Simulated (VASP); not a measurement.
# Band edges against the vacuum: Ge(110)

Aim: ionisation energy and electron affinity of Ge(110), from a slab and a bulk run lined up through core potentials. The crystal is strained by -1 % in the plane, against this functional's own lattice.

Method: PBE; plane waves and PAW (Ge), in VASP 6.6.1.

## 1. Starting point

It takes space group Fd-3m (No. 227, cubic). The conventional cell has a = 5.789 Å, b = 5.789 Å, c = 5.789 Å, α = 90.00°, β = 90.00°, γ = 90.00°. Ge has 4 Ge at 2.51 Å nearest.

Coordinates:

```cif
data_structure
_symmetry_space_group_name_H-M 'P 1'
_symmetry_Int_Tables_number 1
_cell_length_a 4.0934
_cell_length_b 4.0934
_cell_length_c 4.0934
_cell_angle_alpha 60.000
_cell_angle_beta 60.000
_cell_angle_gamma 60.000
_cell_volume 48.50
loop_
_atom_site_label
_atom_site_type_symbol
_atom_site_fract_x
_atom_site_fract_y
_atom_site_fract_z
_atom_site_occupancy
Ge1 Ge 0.00000 0.00000 0.00000 1
Ge2 Ge 0.25000 0.25000 0.25000 1
```

## 2. Relax the host again, on a new basis

The volume changed by more than 5 %, so the plane waves of the start no longer fit; a second relaxation removes that error.

File INCAR:

```
SYSTEM = Ge
PREC = Accurate
ENCUT = 350
EDIFF = 1E-06
NELM = 120
ISMEAR = 0
SIGMA = 0.03
LREAL = .FALSE.
ALGO = Normal
GGA = PE
NBANDS = 10
LORBIT = 11
LWAVE = .FALSE.
LCHARG = .FALSE.
KPAR = 4
IBRION = 2
NSW = 30
ISIF = 3
EDIFFG = -0.02
POTIM = 0.4
```

File POSCAR:

```
Ge
1.0
    0.0000000000      2.8944896624      2.8944896624
    2.8944896624      0.0000000000      2.8944896624
    2.8944896624      2.8944896624      0.0000000000
Ge
2
Direct
    0.0000000000      0.0000000000      0.0000000000
    0.2500000000      0.2500000000      0.2500000000
```

File KPOINTS:

```
Automatic mesh
0
Gamma
6 6 6
0 0 0
```

Potentials, in the order of the species: Ge (PBE family, release 64).

Run with:

```
$ mpirun -np 4 vasp_std
```

Log:

```text
[banner, memory and clock lines left out]
running    4 mpi-ranks, on    1 nodes
 distrk:  each k-point on    1 cores,    4 groups
 distr:  one band on    1 cores,    1 groups

 POSCAR found type information on POSCAR Ge
 POSCAR found :  1 types and       2 ions
 LDA part: xc-table for (Slater+PW92), standard interpolation
 POSCAR, INCAR and KPOINTS ok, starting setup
 FFT: planning ... GRIDC
 FFT: planning ... GRID_SOFT
 FFT: planning ... GRID
 WAVECAR not read
 entering main loop
       N       E                     dE             d eps       ncg     rms          rms(c)
DAV:   1     0.774613425378E+01    0.77461E+01   -0.25986E+03   320   0.482E+02
DAV:   2    -0.855775718602E+01   -0.16304E+02   -0.15919E+02   484   0.734E+01
DAV:   3    -0.901287609050E+01   -0.45512E+00   -0.45421E+00   386   0.123E+01
DAV:   4    -0.901450680379E+01   -0.16307E-02   -0.16288E-02   380   0.797E-01
DAV:   5    -0.901450905317E+01   -0.22494E-05   -0.22493E-05   374   0.317E-02    0.283E+00
DAV:   6    -0.896325534945E+01    0.51254E-01   -0.22928E-02   350   0.783E-01    0.173E+00
DAV:   7    -0.893975201312E+01    0.23503E-01   -0.49864E-02   338   0.119E+00    0.109E-01
DAV:   8    -0.894094943440E+01   -0.11974E-02   -0.16495E-03   358   0.206E-01    0.273E-02
DAV:   9    -0.894112714980E+01   -0.17772E-03   -0.17391E-04   388   0.781E-02    0.177E-02
DAV:  10    -0.894113420062E+01   -0.70508E-05   -0.25624E-05   342   0.303E-02    0.550E-03
DAV:  11    -0.894113442623E+01   -0.22561E-06   -0.49759E-07   334   0.369E-03
   1 F= -.89411344E+01 E0= -.89409247E+01  d E =-.894113E+01
 curvature:   0.00 expect dE= 0.000E+00 dE for cont linesearch  0.000E+00
 trial: gam= 0.00000 g(F)=  0.680E-49 g(S)=  0.624E-07 ort = 0.000E+00 (trialstep = 0.100E+01)
 search vector abs. value=  0.625E-07
 reached required accuracy - stopping structural energy minimisation
```

Run time: 4.8 s. Hardware: 4 MPI ranks of AMD EPYC 7571, shared host; peak memory 0.47 GiB; 16 s of CPU time.

Lines that name or quote the potential files are left out of all logs, and their timing lines are given in words.

OUTCAR, selected parts (step 2):

```text
ion  position               nearest neighbor table
   1  0.000  0.000  0.000-   2 2.51   2 2.51   2 2.51   2 2.51
   2  0.250  0.250  0.250-   1 2.51   1 2.51   1 2.51   1 2.51

  LATTYP: Found a face centered cubic cell.
 ALAT       =     5.7889793248

 Subroutine GETGRP returns: Found 48 space group operations
 (whereof 24 operations were pure point group operations)

The static configuration has the point symmetry T_d .
 The point group associated with its full space group is O_h .

 Found     16 irreducible k-points:

   k-points           NKPTS =     16   k-points in BZ     NKDIM =     16   number of bands    NBANDS=     10

   dimension x,y,z NGX =    28 NGY =   28 NGZ =   28
   dimension x,y,z NGXF=    56 NGYF=   56 NGZF=   56

   ENCUT  =  350.0 eV  25.72 Ry    5.07 a.u.   6.24  6.24  6.24*2*pi/ulx,y,z

   NELECT =       8.0000    total number of electrons

 k-points in reciprocal lattice and weights: Automatic mesh
   0.00000000  0.00000000  0.00000000       0.005
   0.16666667  0.00000000  0.00000000       0.037
   0.33333333  0.00000000  0.00000000       0.037
   0.50000000  0.00000000  0.00000000       0.019
   0.16666667  0.16666667  0.00000000       0.028
   0.33333333  0.16666667  0.00000000       0.111
   0.50000000  0.16666667  0.00000000       0.111
  -0.33333333  0.16666667  0.00000000       0.111
  -0.16666667  0.16666667  0.00000000       0.056
[...]
-0.33333333  0.33333333  0.16666667       0.111
  -0.33333333  0.50000000  0.16666667       0.056

 average (electrostatic) potential at core
       1 -33.5159       2 -33.5159

 E-fermi :   3.1840

 k-point     1 :       0.0000    0.0000    0.0000
  band No.  band energies     occupation
      1      -9.0643      2.00000
      2       2.6519      2.00000
      3       3.2097      0.22683
      4       3.2097      0.22683
      5       3.2097      0.22683
      6       5.7074      0.00000
      7       5.7074      0.00000
    ...

 k-point     2 :       0.1667    0.0000    0.0000
  band No.  band energies     occupation
      1      -8.7506      2.00000
      2      -0.0071      2.00000
      3       2.7281      2.00000
      4       2.7281      2.00000
      5       3.9067      0.00000
      6       6.3505      0.00000
      7       6.3505      0.00000
      8       7.0845      0.00000
      9      10.7890      0.00000
    ...

 k-point     3 :       0.3333    0.0000    0.0000
  band No.  band energies     occupation
      1      -7.8871      2.00000
      2      -2.7136      2.00000
      3       2.1239      2.00000
      4       2.1239      2.00000
      5       3.4072      0.00000
      6       6.8870      0.00000
      7       6.8870      0.00000
      8       9.8625      0.00000
      9      10.8723      0.00000
    ...

  Total       -0.0010379     -0.0010379     -0.0010379      0.0000000      0.0000000     -0.0000000
  in kB       -0.0342860     -0.0342860     -0.0342860      0.0000000      0.0000000     -0.0000000
  external PRESSURE =      -0.0342860 kB  Pullay stress =       0.0000000 kB

  energy-cutoff  :      350.00
  volume of cell :       48.50
      direct lattice vectors                 reciprocal lattice vectors
     0.000000000  2.894489662  2.894489662    -0.172742023  0.172742023  0.172742023
     2.894489662  0.000000000  2.894489662     0.172742023 -0.172742023  0.172742023
     2.894489662  2.894489662  0.000000000     0.172742023  0.172742023 -0.172742023

 POSITION                                       TOTAL-FORCE (eV/Angst)
 -----------------------------------------------------------------------------------
      0.00000      0.00000      0.00000        -0.000000     -0.000000      0.000000
      1.44724      1.44724      1.44724         0.000000      0.000000     -0.000000
 -----------------------------------------------------------------------------------
    total drift:                                0.000000      0.000000     -0.000000

  FREE ENERGIE OF THE ION-ELECTRON SYSTEM (eV)
  ---------------------------------------------------
  free  energy   TOTEN  =        -8.9411344262 eV

  energy  without entropy=       -8.9407148877  energy(sigma->0) =       -8.94092466

 reached required accuracy - stopping structural energy minimisation

 total charge
# of ion       s       p       d       tot
------------------------------------------
    1        1.136   1.196   0.052   2.385
    2        1.136   1.196   0.052   2.385
--------------------------------------------------
tot          2.273   2.392   0.105   4.770

[... 3 further parts left out ...]
```

CONTCAR:

```
Ge
   1.00000000000000
     0.0000000000000000    2.8944896623999998    2.8944896623999998
     2.8944896623999998    0.0000000000000000    2.8944896623999998
     2.8944896623999998    2.8944896623999998    0.0000000000000000
  Ge
     2
Direct
     0.0000000000000000    0.0000000000000000    0.0000000000000000
     0.2500000000000000    0.2500000000000000    0.2500000000000000
```

The data set Ge keeps the semicore shell frozen, which is cheaper and a little less accurate. The run keeps the 48 symmetry operations of its start, so it cannot find a distortion of lower symmetry.

Little changed from the start: no atom moved by 0.005 Å and no cell edge by 0.1 %.

Numbers from this step:

```
electronic cycles       : 11
electrons               : 8
free energy (TOTEN)     : -8.941 eV
energy at zero smearing : -8.941 eV
Fermi energy            : 3.184 eV
```

The start already met the threshold, so nothing moved.

## 3. Band edges of the bulk

A static run of the unstrained bulk, for comparison; the line-up uses the strained bulk below.

File INCAR:

```
SYSTEM = Ge
PREC = Normal
ENCUT = 320
EDIFF = 1E-06
NELM = 120
ISMEAR = 0
SIGMA = 0.03
LREAL = .FALSE.
ALGO = Normal
GGA = PE
NBANDS = 10
LORBIT = 11
LWAVE = .FALSE.
LCHARG = .FALSE.
KPAR = 4
```

POSCAR is that of step 2.

File KPOINTS:

```
Automatic mesh
0
Gamma
13 13 13
0 0 0
```

Run with:

```
$ mpirun -np 4 vasp_std
```

Log:

```text
[... set-up lines as in an earlier step ...]
 entering main loop
       N       E                     dE             d eps       ncg     rms          rms(c)
DAV:   1     0.786201675382E+01    0.78620E+01   -0.24286E+03  1688   0.442E+02
DAV:   2    -0.856396918743E+01   -0.16426E+02   -0.15491E+02  2326   0.712E+01
DAV:   3    -0.905295235384E+01   -0.48898E+00   -0.48817E+00  2028   0.125E+01
DAV:   4    -0.905454747108E+01   -0.15951E-02   -0.15950E-02  2052   0.770E-01
DAV:   5    -0.905454980499E+01   -0.23339E-05   -0.23343E-05  1964   0.300E-02    0.280E+00
DAV:   6    -0.900548810754E+01    0.49062E-01   -0.21883E-02  1836   0.761E-01    0.171E+00
DAV:   7    -0.898250587118E+01    0.22982E-01   -0.48518E-02  1882   0.117E+00    0.107E-01
DAV:   8    -0.898364738226E+01   -0.11415E-02   -0.15805E-03  1830   0.203E-01    0.268E-02
DAV:   9    -0.898380670091E+01   -0.15932E-03   -0.15270E-04  2078   0.726E-02    0.151E-02
DAV:  10    -0.898381404297E+01   -0.73421E-05   -0.23761E-05  1836   0.291E-02    0.455E-03
DAV:  11    -0.898381438157E+01   -0.33861E-06   -0.27282E-07  1770   0.287E-03
   1 F= -.89838144E+01 E0= -.89837867E+01  d E =-.553096E-04
```

It took 5.2 s on 4 MPI ranks; peak memory 0.4 GiB.

Parts of OUTCAR (step 3):

```text
 Found     84 irreducible k-points:

   k-points           NKPTS =     84   k-points in BZ     NKDIM =     84   number of bands    NBANDS=     10

   dimension x,y,z NGX =    18 NGY =   18 NGZ =   18
   dimension x,y,z NGXF=    36 NGYF=   36 NGZF=   36

   ENCUT  =  320.0 eV  23.52 Ry    4.85 a.u.   5.97  5.97  5.97*2*pi/ulx,y,z

   NELECT =       8.0000    total number of electrons

 E-fermi :   3.1761

 k-point     1 :       0.0000    0.0000    0.0000
  band No.  band energies     occupation
      1      -9.0716      2.00000
      2       2.6426      2.00000
      3       3.2019      0.22401
      4       3.2019      0.22401
      5       3.2019      0.22399
      6       5.7025      0.00000
      7       5.7025      0.00000
    ...

 k-point     2 :       0.0769    0.0000    0.0000
  band No.  band energies     occupation
      1      -9.0041      2.00000
      2       1.5900      2.00000
      3       3.0699      2.00000
      4       3.0699      2.00000
      5       3.8171      0.00000
      6       5.8796      0.00000
      7       5.8796      0.00000
      8       5.9746      0.00000
      9       9.8119      0.00000
    ...

  Total       -0.0568242     -0.0568242     -0.0568242      0.0000000      0.0000000      0.0000000
  in kB       -1.8771454     -1.8771454     -1.8771454      0.0000000      0.0000000      0.0000000
  external PRESSURE =      -1.8771454 kB  Pullay stress =       0.0000000 kB

  energy-cutoff  :      320.00
  volume of cell :       48.50
      direct lattice vectors                 reciprocal lattice vectors
     0.000000000  2.894489662  2.894489662    -0.172742023  0.172742023  0.172742023
     2.894489662  0.000000000  2.894489662     0.172742023 -0.172742023  0.172742023
     2.894489662  2.894489662  0.000000000     0.172742023  0.172742023 -0.172742023

 POSITION                                       TOTAL-FORCE (eV/Angst)
 -----------------------------------------------------------------------------------
      0.00000      0.00000      0.00000         0.000000      0.000000      0.000000
      1.44724      1.44724      1.44724        -0.000000     -0.000000     -0.000000
 -----------------------------------------------------------------------------------
    total drift:                               -0.000000     -0.000000     -0.000000

  FREE ENERGIE OF THE ION-ELECTRON SYSTEM (eV)
  ---------------------------------------------------
  free  energy   TOTEN  =        -8.9838143816 eV

  energy  without entropy=       -8.9837590719  energy(sigma->0) =       -8.98378673

 total charge
# of ion       s       p       d       tot
------------------------------------------
    1        1.138   1.193   0.053   2.383
    2        1.138   1.193   0.053   2.383
--------------------------------------------------
tot          2.276   2.385   0.105   4.766

[... 4 parts as in an earlier step ...]

[... 6 further parts left out ...]
```

Numbers from this step:

```
free energy (TOTEN) : -8.984 eV
Fermi energy        : 3.176 eV
metallic            : yes
```

The run ends at a pressure of -0.19 GPa.

(Part 1 of 4 ends here.)

[Lines on the potential files, build, host, timing and source positions are cut from VASP's logs without a mark.]

[Logs are printed without paths, hosts, clocks, repeated set-up lines and the standing remarks that a program may print on its own settings, such as how far it seeks lower states.]

[Hosts, paths, dates, database ids (printed as entryN), source tags and the programs' standing remarks are cut or masked in the printed files.]

[Runs that stopped without an error message from VASP are left out.]

[In band tables of VASP the shares of atoms and orbitals are scaled to a sum of 1 inside the atoms' spheres.]
